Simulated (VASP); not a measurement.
Input:

```
SnTe
1.0
    0.00000     3.21023     3.21023
    3.20223     0.00801     3.20223
    3.20223     3.20223     0.00801
Sn Te
1 1
Cartesian
  0.00000   0.00000   0.00000
  3.20223   3.21023   3.21023
```

All values below come from PBE GGA, VASP's PBE PAW potentials (set 64) (plane waves; VASP). Numerical set-up: 480 eV cut-off, 8×8×8 Γ-centred mesh, Gaussian smearing of 0.050 eV, potentials Sn_d Te.

Task: Predict the energy per atom (σ→0).

Result: 
| Item | Value |
|---|---|
| energy per atom (σ→0) | -3.782 eV/atom |

Total energies compare only between runs with the same potentials, cut-off and functional.

The compound is SnTe in the rock salt structure, which distorts at low temperature. This cell was strained or had an atom moved on purpose.
